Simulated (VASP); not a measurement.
Method: PBE GGA with D4 dispersion, VASP's PBE PAW potentials (set 64) (plane waves; VASP).

VASP ran on this input.

File KPOINTS:
```
Regular mesh
0
gamma
 10 10 10
```

POSCAR:
```
InAs
1
    0.0000000000     3.1156157893     3.1156157893
    3.1156157893     0.0000000000     3.1156157893
    3.1156157893     3.1156157893     0.0000000000
In As
1 1
Direct
  0.0000000000   0.0000000000   0.0000000000
  0.2500000000   0.2500000000   0.2500000000
```

INCAR:
```
SYSTEM = InAs
PREC = Accurate
ENCUT = 520
EDIFF = 1E-7
NELM = 100
ALGO = Normal
LREAL = .FALSE.
LASPH = .TRUE.
ISMEAR = 1
SIGMA = 0.1
GGA = PE
IVDW = 13
LMAXMIX = 4
LWAVE = .FALSE.
LCHARG = .FALSE.
ISIF = 2
```

POTCAR, in this order: In_d As (PBE.64 set). Program: vasp_std.

The resulting files:

File OSZICAR:
```
       N       E                     dE             d eps       ncg     rms          rms(c)
DAV:   1     0.108831811192E+03    0.10883E+03   -0.83641E+03  1232   0.145E+03
DAV:   2     0.255967091974E+00   -0.10858E+03   -0.10546E+03  1277   0.314E+02
DAV:   3    -0.774257853058E+01   -0.79985E+01   -0.79269E+01  1633   0.894E+01
DAV:   4    -0.795418034756E+01   -0.21160E+00   -0.21145E+00  1360   0.166E+01
DAV:   5    -0.796433587066E+01   -0.10156E-01   -0.10155E-01  1818   0.321E+00    0.392E+00
DAV:   6    -0.773054401837E+01    0.23379E+00   -0.44535E-01  1834   0.115E+01    0.219E+00
DAV:   7    -0.771325475706E+01    0.17289E-01   -0.11993E-01  1685   0.311E+00    0.684E-01
DAV:   8    -0.771453014117E+01   -0.12754E-02   -0.11405E-02  1447   0.150E+00    0.162E-01
DAV:   9    -0.771521616427E+01   -0.68602E-03   -0.12216E-03  1497   0.438E-01    0.103E-01
DAV:  10    -0.771533147684E+01   -0.11531E-03   -0.15525E-04  1591   0.150E-01    0.643E-02
DAV:  11    -0.771537802799E+01   -0.46551E-04   -0.15623E-04  1297   0.127E-01    0.491E-02
DAV:  12    -0.771538003933E+01   -0.20113E-05   -0.99503E-06  1372   0.256E-02    0.144E-02
DAV:  13    -0.771538033128E+01   -0.29195E-06   -0.18759E-06  1492   0.871E-03    0.809E-03
DAV:  14    -0.771538059640E+01   -0.26512E-06   -0.15550E-07  1265   0.442E-03    0.228E-03
DAV:  15    -0.771538078464E+01   -0.18824E-06   -0.44169E-08   761   0.214E-03    0.752E-04
DAV:  16    -0.771538081910E+01   -0.34468E-07   -0.93396E-09   681   0.119E-03
   1 F= -.83442148E+01 E0= -.83442915E+01  d E =0.230066E-03
```

File OUTCAR:
```
------------------------ aborting loop because EDIFF is reached ----------------------------------------
  Edisp (eV):   -0.62883
  FORCE on cell =-STRESS in cart. coord.  units (eV):
  Direction    XX          YY          ZZ          XY          YZ          ZX
  --------------------------------------------------------------------------------------
  Total      -1.04767    -1.04767    -1.04767     0.00000     0.00000     0.00000
  in kB     -27.75053   -27.75053   -27.75053     0.00000     0.00000     0.00000
  external pressure =      -27.75 kB  Pullay stress =        0.00 kB
  volume of cell :       60.49
      direct lattice vectors                 reciprocal lattice vectors
     0.000000000  3.115615789  3.115615789    -0.160481919  0.160481919  0.160481919
     3.115615789  0.000000000  3.115615789     0.160481919 -0.160481919  0.160481919
     3.115615789  3.115615789  0.000000000     0.160481919  0.160481919 -0.160481919
  FREE ENERGIE OF THE ION-ELECTRON SYSTEM (eV)
  ---------------------------------------------------
  free  energy   TOTEN  =        -8.3442147941 eV

  energy  without entropy=       -8.3444448596  energy(sigma->0) =       -8.34429148
```
(Selected blocks of OUTCAR.)

File OUTCAR:
```
 val. band max:        3.5321988927   @ k =   0.1000   0.0000   0.0000

 cond. band min:       3.6419973161   @ k =   0.0000   0.0000   0.0000


 Fermi energy:         3.6303011415

 k-point     1 :       0.0000    0.0000    0.0000
  band No.  band energies     occupation
      1     -10.5932      2.00000
      2     -10.5932      2.00000
      3     -10.5932      2.00000
      4     -10.5006      2.00000
      5     -10.5006      2.00000
      6      -7.6765      2.00000
      7       2.9921      2.00000
      8       3.6420      0.80353
      9       3.6420      0.80353
     10       3.6420      0.80353
     11       7.5018      0.00000
     12       7.5018      0.00000
     13       7.5018      0.00000

 k-point     2 :       0.1000    0.0000    0.0000
  band No.  band energies     occupation
      1     -10.6018      2.00000
      2     -10.5904      2.00000
      3     -10.5904      2.00000
      4     -10.5007      2.00000
      5     -10.5007      2.00000
      6      -7.5886      2.00000
      7       2.0047      2.00000
      8       3.5322      2.04609
      9       3.5322      2.04609
     10       4.3298     -0.00000
     11       7.5298      0.00000
     12       7.6695      0.00000
     13       7.6695      0.00000

 k-point     3 :       0.2000    0.0000    0.0000
  band No.  band energies     occupation
      1     -10.6238      2.00000
      2     -10.5836      2.00000
      3     -10.5836      2.00000
      4     -10.5002      2.00000
      5     -10.5002      2.00000
      6      -7.3397      2.00000
      7       0.7070      2.00000
      8       3.2820      2.00001
      9       3.2820      2.00001
     10       4.6763     -0.00000
     11       8.0153      0.00000
     12       8.0153      0.00000
     13       8.0402      0.00000

 k-point     4 :       0.3000    0.0000    0.0000
  band No.  band energies     occupation
      1     -10.6498      2.00000
      2     -10.5764      2.00000
      3     -10.5764      2.00000
...
```

Unless said otherwise, spin-orbit coupling is left out, though it shifts the bands of the heavy elements here.

The compound is InAs in the zinc blende structure. In this run it has no gap: the threefold level at Γ is partly filled, so the printed valence and conduction band edges don't enclose a real gap. Real InAs is a narrow-gap semiconductor. This cell is one point of a volume scan, at 1.06 of the reference volume.
